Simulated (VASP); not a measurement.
```xyz
2
Lattice="0.0000 2.2133 2.2133 2.2133 0.0000 2.2133 2.2133 2.2133 0.0000" Properties=species:S:1:pos:R:3 pbc="T T T"
Nb     0.0000     0.0000     0.0000
C      2.2133     2.2133     2.2133
```

Method: SCAN meta-GGA, VASP's PBE PAW potentials (set 64) (plane waves; VASP). Run with 520 eV cut-off, 14×14×14 Γ-centred mesh, first-order Methfessel-Paxton smearing of 0.10 eV, potentials Nb_sv C.

Give the stress tensor in GPa (positive for a compressed cell).

```
10.32   0.00   0.00
 0.00  10.32   0.00
 0.00   0.00  10.32
```
The pressure is its mean diagonal, 10.32 GPa.

The compound is NbC in the rock salt structure. This cell is one point of a volume scan, at 0.97 of the reference volume. The electron count is odd and the run is not spin-polarised, which forces a metal.
